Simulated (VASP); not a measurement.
Calculation: PBE GGA, VASP's PBE PAW potentials (set 64) (plane waves; VASP).

The input files of a VASP run:

**INCAR**
```
ALGO = Normal
EDIFF = 1E-6
ENCUT = 600
GGA = PE
ISIF = 2
ISMEAR = 1
LASPH = .TRUE.
LCHARG = .FALSE.
LMAXMIX = 6
LREAL = .FALSE.
LWAVE = .FALSE.
NELM = 100
PREC = Accurate
SIGMA = 0.1
SYSTEM = LaH2
```

File POSCAR:
```
LaH2
2.828170
  0.0000000000   1.0000000000   1.0000000000
  1.0000000000   0.0000000000   1.0000000000
  1.0000000000   1.0000000000   0.0000000000
La H
1 2
Cartesian
  0.0000000000   0.0000000000   0.0000000000
  1.5000000000   1.5000000000   1.5000000000
  0.5000000000   0.5000000000   0.5000000000
```

KPOINTS:
```
Regular mesh
0
gamma
  9 9 9
0 0 0
```

POTCAR, in this order: La H (PBE.64 set). Program: vasp_std.

**Question.** What will the output report for the number of irreducible k-points (NKPTS), number of bands (NBANDS), largest plane-wave count, number of space-group operations, FFT grid (NGX, NGY, NGZ)?

**Answer.** 
```
Property                                      Result
--------------------------------------  ------------
number of irreducible k-points (NKPTS)            35
number of bands (NBANDS)                          10
largest plane-wave count                        1528
number of space-group operations                  48
FFT grid (NGX, NGY, NGZ)                32 × 32 × 32
```

The structure comes from a computed database's LaH2 entry (Fm-3m); how it stands against other phases isn't given here. The cell was not relaxed at this level. The run is one of a series of settings (ENCUT = 600 against the base run), some of them coarse on purpose. The electron count is odd and the run is not spin-polarised, which forces a metal.
